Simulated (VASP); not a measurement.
Consider the following.

```
CELL_PARAMETERS angstrom
      5.47308     0.00000     0.00000
      0.00000     5.47308     0.00000
      0.00000     0.00000     3.95972
ATOMIC_POSITIONS crystal
  Na 0.00000 0.50000 0.50000
  Na 0.50000 0.00000 0.50000
  Nb 0.50000 0.50000 0.00000
  Nb 0.00000 0.00000 0.00000
  O  0.80414 0.69586 0.00000
  O  0.19586 0.30414 0.00000
  O  0.30414 0.80414 0.00000
  O  0.69586 0.19586 0.00000
  O  0.00000 0.00000 0.50000
  O  0.50000 0.50000 0.50000
```

Computed with r2SCAN meta-GGA, VASP's PBE PAW potentials (set 64) (plane waves; VASP 6.6.1). Numerical set-up: 520 eV cut-off, 5×5×6 Γ-centred mesh, tetrahedra with Blöchl corrections, potentials Na_pv Nb_sv O.

Problem. Estimate the energy per atom (σ→0), band gap (over mesh and band path) with the smallest direct gap where there is one.

Solution. 
The band gap (over mesh and band path) comes out as 2.10 eV and the smallest direct gap (over mesh and band path) comes out as 2.42 eV. The energy per atom (σ→0) is -12.023 eV/atom.

The absolute energy has meaning only against runs of the same code, potentials and settings.

The structure comes from a computed database's NaNbO3 entry (P4/mbm); how it stands against other phases isn't given here. It was relaxed first.
